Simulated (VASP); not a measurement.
# Sc with AM05: from relaxation to properties, part 3 of 4

Aim: relax Sc with AM05, compute its properties on that cell and hold them against experiment. The start is a cell from a database of measured crystal structures.

VASP 6.6.1; AM05; plane waves and PAW (Sc_sv).

So far. Step 3 (Second relaxation): It ends with forces that vanish by symmetry and a pressure of -0.01 GPa. Step 4 (Single point with fields (AM05)): In this run the pressure is -0.01 GPa, small enough to go on.

## Step 5: Band structure (AM05)

The mesh alone shows little of the dispersion and can miss band extrema, so KPOINTS_OPT adds a path through the symmetry points after the self-consistent cycle.

INCAR reads:

```
SYSTEM = Sc
PREC = Accurate
ENCUT = 400
EDIFF = 1E-06
NELM = 100
ISMEAR = 1
SIGMA = 0.2
LREAL = .FALSE.
ALGO = Normal
GGA = AM
NBANDS = 23
LASPH = .TRUE.
LORBIT = 11
LWAVE = .FALSE.
LCHARG = .FALSE.
KPAR = 2
```

POSCAR reads:

```
Sc
1.0
    3.2827164969      0.0000000000      0.0000000000
   -1.6413582485      2.8429158797      0.0000000000
    0.0000000000      0.0000000000      5.1175763364
Sc
2
Direct
    0.3333333333      0.6666666667      0.2500000000
    0.6666666667      0.3333333333      0.7500000000
```

KPOINTS reads:

```
Automatic mesh
0
Gamma
8 8 5
0 0 0
```

KPOINTS_OPT reads:

```
Line mode
16
Line-mode
Reciprocal
  0.00000000   0.00000000   0.00000000 GAMMA
  0.50000000   0.00000000   0.00000000 M

  0.50000000   0.00000000   0.00000000 M
  0.33333333   0.33333333   0.00000000 K

  0.33333333   0.33333333   0.00000000 K
  0.00000000   0.00000000   0.00000000 GAMMA

  0.00000000   0.00000000   0.00000000 GAMMA
  0.00000000   0.00000000   0.50000000 A

  0.00000000   0.00000000   0.50000000 A
  0.50000000   0.00000000   0.50000000 L

  0.50000000   0.00000000   0.50000000 L
  0.33333333   0.33333333   0.50000000 H

  0.33333333   0.33333333   0.50000000 H
  0.00000000   0.00000000   0.50000000 A

  0.50000000   0.00000000   0.50000000 L
  0.50000000   0.00000000   0.00000000 M

  0.33333333   0.33333333   0.00000000 K
  0.33333333   0.33333333   0.50000000 H
```

PAW data sets: Sc_sv (PBE family, release 64).

Started as:

```sh
> mpirun -np 2 vasp_std
```

Log:

```text
[... set-up lines as in an earlier step ...]
 entering main loop
       N       E                     dE             d eps       ncg     rms          rms(c)
DAV:   1     0.259497110822E+03    0.25950E+03   -0.93458E+03  1396   0.837E+02
DAV:   2    -0.518064059817E+01   -0.26468E+03   -0.25998E+03  1380   0.365E+02
DAV:   3    -0.141529726003E+02   -0.89723E+01   -0.88179E+01  2026   0.862E+01
DAV:   4    -0.142854710971E+02   -0.13250E+00   -0.13241E+00  1928   0.101E+01
DAV:   5    -0.142869668510E+02   -0.14958E-02   -0.14957E-02  1974   0.110E+00    0.807E+00
DAV:   6    -0.129716433695E+02    0.13153E+01   -0.20908E+00  1886   0.149E+01    0.235E+00
DAV:   7    -0.127993841677E+02    0.17226E+00   -0.45845E-01  1984   0.643E+00    0.835E-01
DAV:   8    -0.127875519917E+02    0.11832E-01   -0.19533E-02  1565   0.145E+00    0.199E-01
DAV:   9    -0.127865464852E+02    0.10055E-02   -0.34128E-03  1907   0.615E-01    0.196E-02
DAV:  10    -0.127865653544E+02   -0.18869E-04   -0.12123E-04  2009   0.109E-01    0.910E-03
DAV:  11    -0.127865630621E+02    0.22923E-05   -0.70601E-06  1874   0.308E-02    0.266E-03
DAV:  12    -0.127865639311E+02   -0.86902E-06   -0.32486E-07   830   0.742E-03
   1 F= -.12786564E+02 E0= -.12782059E+02  d E =-.135145E-01
 Start KPOINTS_OPT (optional k-point list driver)
k-point batch [1-30\144]
       N       E                     dE             ncg
DAV:   1    -0.544043727240E+04   -0.21689E+05     1388
DAV:   2    -0.133445897179E+05   -0.79042E+04     1404
DAV:   3    -0.136106881378E+05   -0.26610E+03     1894
DAV:   4    -0.136161088753E+05   -0.54207E+01     1931
DAV:   5    -0.136161607239E+05   -0.51849E-01     1963
DAV:   6    -0.136161614649E+05   -0.74100E-03     1951
DAV:   7    -0.136161614829E+05   -0.18036E-04     1864
DAV:   8    -0.136161614833E+05   -0.36828E-06     1057
[...]
k-point batch [121-144\144]
       N       E                     dE             ncg
DAV:   1     0.210093102928E+03   -0.23181E+05     1104
DAV:   2    -0.622564251552E+04   -0.64357E+04     1112
DAV:   3    -0.642578491666E+04   -0.20014E+03     1555
DAV:   4    -0.642969655852E+04   -0.39116E+01     1490
DAV:   5    -0.642974880544E+04   -0.52247E-01     1529
DAV:   6    -0.642974964038E+04   -0.83494E-03     1559
DAV:   7    -0.642974965500E+04   -0.14612E-04     1513
DAV:   8    -0.642974965527E+04   -0.26944E-06      852
```

It took 14 s on 2 MPI ranks of Intel Xeon 6975P-C (Granite Rapids), shared host; peak memory 0.32 GiB.

OUTCAR, selected parts (step 5):

```text
   k-points           NKPTS =     30   k-points in BZ     NKDIM =     30   number of bands    NBANDS=     23

   NELECT =      22.0000    total number of electrons

 E-fermi :   3.7885

 k-point     1 :       0.0000    0.0000    0.0000
  band No.  band energies     occupation
    ...
      6     -23.8178      2.00000
      7     -23.8178      2.00000
      8     -23.7865      2.00000
      9      -1.4000      2.00000
     10       2.1055      2.00000
     11       4.4618     -0.00002
     12       5.4144     -0.00000
     13       5.4144     -0.00000
     14       5.6810     -0.00000
     15       5.8838     -0.00000
    ...

  Total       -0.0020572     -0.0020572     -0.0022924      0.0000000      0.0000000      0.0000000
  in kB       -0.0690111     -0.0690111     -0.0769020      0.0000000      0.0000000      0.0000000
  external PRESSURE =      -0.0716414 kB  Pullay stress =       0.0000000 kB

 POSITION                                       TOTAL-FORCE (eV/Angst)
 -----------------------------------------------------------------------------------
     -0.00000      1.89528      1.27939         0.000000      0.000000      0.000000
      1.64136      0.94764      3.83818         0.000000     -0.000000      0.000000
 -----------------------------------------------------------------------------------
    total drift:                               -0.000000      0.000000     -0.000000

  FREE ENERGIE OF THE ION-ELECTRON SYSTEM (eV)
  ---------------------------------------------------
  free  energy   TOTEN  =       -12.7865639311 eV

  energy  without entropy=      -12.7730494386  energy(sigma->0) =      -12.78205910

[... 9 parts as in an earlier step ...]

[... 7 further parts left out ...]
```

This step gave:

| Quantity | Value |
| --- | --- |
| SCF cycles | 12 |
| bands | 23 |
| pressure | -0.007164 GPa |

The electronic bands at the labelled points (eV, zero at the Fermi level; # counts the bands kept):

```
          point     #1     #2     #3     #4    #5    #6
              Γ  -5.19  -1.68   0.67   1.63  1.63  1.89
0.47 of the way  -4.04  -0.89  -0.10   0.51  1.57  1.81
              M  -1.63  -1.11  -0.72  -0.33  1.33  1.36
0.47 of the way  -1.34  -0.89  -0.64  -0.42  1.19  1.24
              K  -0.71  -0.71  -0.64  -0.54  1.04  1.04
0.47 of the way  -3.28  -0.52  -0.33   0.07  1.34  1.49
              Γ  -5.19  -1.68   0.67   1.63  1.63  1.89
0.53 of the way  -4.70  -2.33   0.60   1.48  1.48  1.58
              A  -3.61  -3.61   0.99   0.99  1.54  1.54
0.47 of the way  -2.67  -2.67   0.47   0.47  1.25  1.25
              L  -1.52  -1.52   0.07   0.07  1.33  1.33
0.47 of the way  -1.20  -1.20   0.18   0.18  0.72  0.72
              H  -0.43  -0.43  -0.15  -0.15  0.29  0.29
0.47 of the way  -2.10  -2.10   0.30   0.30  1.03  1.03
              A  -3.61  -3.61   0.99   0.99  1.54  1.54
      jump to L  -1.52  -1.52   0.07   0.07  1.33  1.33
0.53 of the way  -1.68  -1.19  -0.36  -0.26  1.44  1.61
              M  -1.63  -1.11  -0.72  -0.33  1.33  1.36
      jump to K  -0.71  -0.71  -0.64  -0.54  1.04  1.04
0.53 of the way  -0.55  -0.48  -0.48  -0.46  0.71  0.71
              H  -0.43  -0.43  -0.15  -0.15  0.29  0.29
```

There is no gap at this level.

Of the bands kept, 2 cross the Fermi level on this path.

## Step 6: Total and projected DOS (AM05)

Here the states are counted by energy and projected on the atoms. The mesh is finer than in the run before.

INCAR, as its differences from that of step 5:

```diff
@@ -5,3 +5,3 @@
 NELM = 100
-ISMEAR = 1
+ISMEAR = -5
 SIGMA = 0.2
@@ -16 +16,2 @@
 KPAR = 2
+NEDOS = 2001
```

POSCAR is that of step 5.

KPOINTS reads:

```
Automatic mesh
0
Gamma
12 12 7
0 0 0
```

Started as:

```sh
> mpirun -np 2 vasp_std
```

Log:

```text
[... set-up lines as in an earlier step ...]
 entering main loop
       N       E                     dE             d eps       ncg     rms          rms(c)
DAV:   1     0.255887754313E+03    0.25589E+03   -0.94295E+03  3536   0.837E+02
DAV:   2    -0.529043266375E+01   -0.26118E+03   -0.25625E+03  3552   0.367E+02
DAV:   3    -0.141470130184E+02   -0.88566E+01   -0.86763E+01  5155   0.851E+01
DAV:   4    -0.142866429585E+02   -0.13963E+00   -0.13941E+00  4989   0.103E+01
DAV:   5    -0.142878639906E+02   -0.12210E-02   -0.12209E-02  5041   0.985E-01    0.807E+00
DAV:   6    -0.129764741347E+02    0.13114E+01   -0.20877E+00  4874   0.149E+01    0.235E+00
DAV:   7    -0.128053072024E+02    0.17117E+00   -0.45733E-01  5070   0.642E+00    0.833E-01
DAV:   8    -0.127933619054E+02    0.11945E-01   -0.19086E-02  4080   0.142E+00    0.192E-01
DAV:   9    -0.127924721989E+02    0.88971E-03   -0.32208E-03  4867   0.600E-01    0.190E-02
DAV:  10    -0.127924921087E+02   -0.19910E-04   -0.11426E-04  4819   0.106E-01    0.871E-03
DAV:  11    -0.127924912527E+02    0.85606E-06   -0.74737E-06  4565   0.307E-02
   1 F= -.12792491E+02 E0= -.12792491E+02  d E =0.000000E+00
 -----------------------------------------------------------------------------
|                                                                             |
|           W    W    AA    RRRRR   N    N  II  N    N   GGGG   !!!           |
|           W    W   A  A   R    R  NN   N  II  NN   N  G    G  !!!           |
|           W    W  A    A  R    R  N N  N  II  N N  N  G       !!!           |
|           W WW W  AAAAAA  RRRRR   N  N N  II  N  N N  G  GGG   !            |
|           WW  WW  A    A  R   R   N   NN  II  N   NN  G    G                |
|           W    W  A    A  R    R  N    N  II  N    N   GGGG   !!!           |
|                                                                             |
|     Tetrahedron method does not include variations of the Fermi             |
|     occupations, so forces and stress will be inaccurate. We suggest        |
|     using a different smearing scheme ISMEAR = 1 or 2 for metals in         |
|     relaxations.                                                            |
|                                                                             |
 -----------------------------------------------------------------------------
```

It took 9.8 s on 2 MPI ranks; peak memory 0.33 GiB.

OUTCAR, selected parts (step 6):

```text
   k-points           NKPTS =     76   k-points in BZ     NKDIM =     76   number of bands    NBANDS=     23

   NELECT =      22.0000    total number of electrons

 E-fermi :   3.7890

 k-point     1 :       0.0000    0.0000    0.0000
  band No.  band energies     occupation
    ...
      6     -23.8184      2.00000
      7     -23.8184      2.00000
      8     -23.7867      2.00000
      9      -1.4000      2.00000
     10       2.1055      2.00000
     11       4.4617      0.00000
     12       5.4141      0.00000
     13       5.4141      0.00000
     14       5.6809      0.00000
     15       5.8835      0.00000
    ...

  Total        0.0260901      0.0260901     -0.0893556     -0.0000000      0.0000000      0.0000000
  in kB        0.8752335      0.8752335     -2.9975798     -0.0000000      0.0000000      0.0000000
  external PRESSURE =      -0.4157042 kB  Pullay stress =       0.0000000 kB

  FREE ENERGIE OF THE ION-ELECTRON SYSTEM (eV)
  ---------------------------------------------------
  free  energy   TOTEN  =       -12.7924912527 eV

  energy  without entropy=      -12.7924912527  energy(sigma->0) =      -12.79249125

[... 8 parts as in an earlier step ...]

[... 9 further parts left out ...]
```

With tetrahedra the forces and stress of a metal are not exact derivatives of the energy.

This step gave:

```
SCF cycles             : 11
irreducible k-points   : 76
Fermi energy           : 3.789 eV
pressure               : -0.04157 GPa
DOS at the Fermi level : 4.782 states/eV/cell
```

The density of states has structure finer than the step of the table below, so its rows give means over 0.5 eV, whole bins alone (the curve runs from -12.0 to 2.27 eV). Peaks (eV: height): total 0.04: 5.12, 1.29: 5.99, 1.85: 6.29; Sc d 0.04: 2.63, 1.29: 3.86, 1.85: 4.88; Sc p 0.04: 0.401, 1.29: 0.339, 1.85: 0.126; Sc s -1.71: 0.272.

States under -12.0 eV and over 2.3 eV are left out. Density of states against energy, zero at the Fermi level; means over each step; values in states/eV/cell:

```
energy (eV)   total     Sc d     Sc p    Sc s
       -5.5       0        0        0       0
       -5.0  0.0782        0  0.00105  0.0248
       -4.5   0.213   1.0e-3  0.00607  0.0642
       -4.0   0.328  0.00427   0.0149  0.0926
       -3.5   0.407   0.0112   0.0244   0.106
       -3.0   0.534   0.0306   0.0385   0.125
       -2.5   0.721   0.0743   0.0566   0.147
       -2.0    1.10    0.208   0.0792   0.183
       -1.5    1.74    0.524    0.102   0.210
       -1.0    2.10    0.841    0.121   0.132
       -0.5    2.85     1.44    0.174  0.0341
        0.0    4.02     2.04    0.319  0.0234
        0.5    1.78     1.04    0.102  0.0100
        1.0    3.73     2.41    0.183  0.0205
        1.5    4.72     3.35    0.164  0.0274
        2.0    4.16     3.24   0.0805  0.0165
```

The finer mesh and the other smearing move the Fermi level by +0.00 eV from the 8×8×5 run, a small shift, which tests the Fermi level alone. Of the states within 0.3 eV of the Fermi level, the largest shares in the PAW spheres are Sc d 51 % and Sc p 8 %. The rest lies in smaller channels or between the spheres.

## Step 7: Volume scan with AM05

An equation of state needs energies on both sides of the minimum, all on one mesh and cutoff.

INCAR reads:

```
SYSTEM = Sc
PREC = Accurate
ENCUT = 400
EDIFF = 1E-06
NELM = 100
ISMEAR = 1
SIGMA = 0.2
LREAL = .FALSE.
ALGO = Normal
GGA = AM
NBANDS = 17
LASPH = .TRUE.
LORBIT = 11
LWAVE = .FALSE.
LCHARG = .FALSE.
KPAR = 2
ISIF = 2
```

POSCAR reads:

```
Sc
1.0
    3.2157034792      0.0000000000      0.0000000000
   -1.6078517397      2.7848809040      0.0000000000
    0.0000000000      0.0000000000      5.0131066894
Sc
2
Direct
    0.3333333333      0.6666666667      0.2500000000
    0.6666666667      0.3333333333      0.7500000000
```

KPOINTS reads:

```
Automatic mesh
0
Gamma
8 8 5
0 0 0
```

Started as:

```sh
> mpirun -np 2 vasp_std
```

Log:

```text
[... set-up lines as in an earlier step ...]
 entering main loop
       N       E                     dE             d eps       ncg     rms          rms(c)
DAV:   1     0.316661174492E+03    0.31666E+03   -0.97929E+03  1044   0.114E+03
DAV:   2     0.227488681383E+01   -0.31439E+03   -0.30887E+03  1332   0.560E+02
DAV:   3    -0.138641023555E+02   -0.16139E+02   -0.15394E+02  1626   0.143E+02
DAV:   4    -0.141358985785E+02   -0.27180E+00   -0.27120E+00  1443   0.181E+01
DAV:   5    -0.141419040068E+02   -0.60054E-02   -0.60042E-02  1734   0.258E+00    0.859E+00
DAV:   6    -0.129317384514E+02    0.12102E+01   -0.26947E+00  1308   0.195E+01    0.261E+00
DAV:   7    -0.127634015448E+02    0.16834E+00   -0.71657E-01  1363   0.920E+00    0.806E-01
DAV:   8    -0.127524450083E+02    0.10957E-01   -0.24399E-02  1362   0.205E+00    0.225E-01
DAV:   9    -0.127513503437E+02    0.10947E-02   -0.57364E-03  1419   0.854E-01    0.167E-02
DAV:  10    -0.127513676519E+02   -0.17308E-04   -0.10035E-04  1630   0.139E-01    0.786E-03
DAV:  11    -0.127513658706E+02    0.17813E-05   -0.29394E-06  1225   0.202E-02    0.257E-03
DAV:  12    -0.127513670989E+02   -0.12283E-05   -0.55071E-07   976   0.104E-02    0.117E-03
DAV:  13    -0.127513668286E+02    0.27037E-06   -0.83005E-08   712   0.520E-03
   1 F= -.12751367E+02 E0= -.12746690E+02  d E =-.140317E-01
```

Elapsed: 5.2 s, on 2 MPI ranks; peak memory 0.28 GiB; 9.3 s of CPU time.

From OUTCAR (step 7):

```text
   ENCUT  =  400.0 eV  29.40 Ry    5.42 a.u.   5.24  5.24  8.18*2*pi/ulx,y,z

   NELECT =      22.0000    total number of electrons

 E-fermi :   4.1615

 k-point     1 :       0.0000    0.0000    0.0000
  band No.  band energies     occupation
    ...
      6     -23.2401      2.00000
      7     -23.2401      2.00000
      8     -23.2051      2.00000
      9      -1.1321      2.00000
     10       2.3897      2.00000
     11       4.9977     -0.00000
     12       5.8630     -0.00000
     13       5.8630     -0.00000
     14       6.1538     -0.00000
     15       6.3759     -0.00000
    ...

  Total        1.0976329      1.0976329      1.0383782     -0.0000000      0.0000000     -0.0000000
  in kB       39.1722150     39.1722150     37.0575389     -0.0000000      0.0000000     -0.0000000
  external PRESSURE =      38.4673230 kB  Pullay stress =       0.0000000 kB

 POSITION                                       TOTAL-FORCE (eV/Angst)
 -----------------------------------------------------------------------------------
     -0.00000      1.85659      1.25328        -0.000000      0.000000      0.000000
      1.60785      0.92829      3.75983         0.000000      0.000000      0.000000
 -----------------------------------------------------------------------------------
    total drift:                               -0.000000      0.000000     -0.000000

  FREE ENERGIE OF THE ION-ELECTRON SYSTEM (eV)
  ---------------------------------------------------
  free  energy   TOTEN  =       -12.7513668286 eV

  energy  without entropy=      -12.7373351001  energy(sigma->0) =      -12.74668959

[... 5 parts as in an earlier step ...]

[... 11 further parts left out ...]
```

The scan keeps the cell's shape and the fractional positions fixed.

Numbers from this step:

```
SCF cycles              : 13
bands                   : 17
irreducible k-points    : 30
free energy (TOTEN)     : -12.75 eV
energy at zero smearing : -12.75 eV
Fermi energy            : 4.162 eV
pressure                : 3.847 GPa
```

The pressure here is 3.85 GPa.

## Step 8: Volume scan with AM05 (run 2)

INCAR is that of step 7.

POSCAR reads:

```
Sc
1.0
    3.2383500245      0.0000000000      0.0000000000
   -1.6191750123      2.8044933875      0.0000000000
    0.0000000000      0.0000000000      5.0484114209
Sc
2
Direct
    0.3333333333      0.6666666667      0.2500000000
    0.6666666667      0.3333333333      0.7500000000
```

KPOINTS is that of step 7.

Started as:

```sh
> mpirun -np 2 vasp_std
```

Log:

```text
[... set-up lines as in an earlier step ...]
 entering main loop
       N       E                     dE             d eps       ncg     rms          rms(c)
DAV:   1     0.315324699029E+03    0.31532E+03   -0.10083E+04  1020   0.116E+03
DAV:   2     0.159457633515E+01   -0.31373E+03   -0.30965E+03  1292   0.566E+02
DAV:   3    -0.139883320708E+02   -0.15583E+02   -0.15076E+02  1652   0.144E+02
DAV:   4    -0.141953009275E+02   -0.20697E+00   -0.20582E+00  1509   0.151E+01
DAV:   5    -0.141980476116E+02   -0.27467E-02   -0.27453E-02  1734   0.172E+00    0.840E+00
DAV:   6    -0.129531729942E+02    0.12449E+01   -0.28036E+00  1310   0.197E+01    0.252E+00
DAV:   7    -0.127831345233E+02    0.17004E+00   -0.73036E-01  1346   0.918E+00    0.823E-01
DAV:   8    -0.127720636538E+02    0.11071E-01   -0.25799E-02  1451   0.211E+00    0.232E-01
DAV:   9    -0.127708276521E+02    0.12360E-02   -0.65218E-03  1412   0.896E-01    0.169E-02
DAV:  10    -0.127708455033E+02   -0.17851E-04   -0.10110E-04  1621   0.142E-01    0.810E-03
DAV:  11    -0.127708440044E+02    0.14989E-05   -0.31416E-06  1220   0.207E-02    0.253E-03
DAV:  12    -0.127708451890E+02   -0.11846E-05   -0.61028E-07   889   0.112E-02    0.123E-03
DAV:  13    -0.127708449314E+02    0.25757E-06   -0.97953E-08   752   0.549E-03
   1 F= -.12770845E+02 E0= -.12766192E+02  d E =-.139588E-01
```

Elapsed: 5 s, on 2 MPI ranks; peak memory 0.28 GiB; 9.2 s of CPU time.

Parts of OUTCAR (step 8):

```text
   ENCUT  =  400.0 eV  29.40 Ry    5.42 a.u.   5.28  5.28  8.23*2*pi/ulx,y,z

   NELECT =      22.0000    total number of electrons

 E-fermi :   4.0329

 k-point     1 :       0.0000    0.0000    0.0000
  band No.  band energies     occupation
    ...
      6     -23.4391      2.00000
      7     -23.4391      2.00000
      8     -23.4054      2.00000
      9      -1.2265      2.00000
     10       2.2917      2.00000
     11       4.8103     -0.00000
     12       5.7089     -0.00000
     13       5.7089     -0.00000
     14       5.9913     -0.00000
     15       6.2067     -0.00000
    ...

  Total        0.7133765      0.7133765      0.6761649     -0.0000000      0.0000000      0.0000000
  in kB       24.9285151     24.9285151     23.6281788     -0.0000000      0.0000000      0.0000000
  external PRESSURE =      24.4950697 kB  Pullay stress =       0.0000000 kB

 POSITION                                       TOTAL-FORCE (eV/Angst)
 -----------------------------------------------------------------------------------
     -0.00000      1.86966      1.26210        -0.000000     -0.000000      0.000000
      1.61918      0.93483      3.78631         0.000000      0.000000      0.000000
 -----------------------------------------------------------------------------------
    total drift:                                0.000000     -0.000000      0.000000

  FREE ENERGIE OF THE ION-ELECTRON SYSTEM (eV)
  ---------------------------------------------------
  free  energy   TOTEN  =       -12.7708449314 eV

  energy  without entropy=      -12.7568861702  energy(sigma->0) =      -12.76619201

[... 5 parts as in an earlier step ...]

[... 11 further parts left out ...]
```

Numbers from this step:

```yaml
free_energy_toten: -12.77 eV
energy_at_zero_smearing: -12.77 eV
fermi_energy: 4.033 eV
pressure: 2.450 GPa
```

The pressure falls from 3.85 to 2.45 GPa.

The run ends at a pressure of 2.45 GPa.

[end of part 3 of 4]

[Lines on the potential files, build, host, timing and source positions are cut from VASP's logs without a mark.]

[Logs are printed without paths, hosts, clocks, repeated set-up lines and the standing remarks that a program may print on its own settings, such as how far it seeks lower states.]

[Hosts, paths, dates, database ids (printed as entryN), source tags and the programs' standing remarks are cut or masked in the printed files.]

[A measured line is paired with the nearest computed mode of its activity, which favours agreement.]

[In band tables of VASP the shares of atoms and orbitals are scaled to a sum of 1 inside the atoms' spheres.]
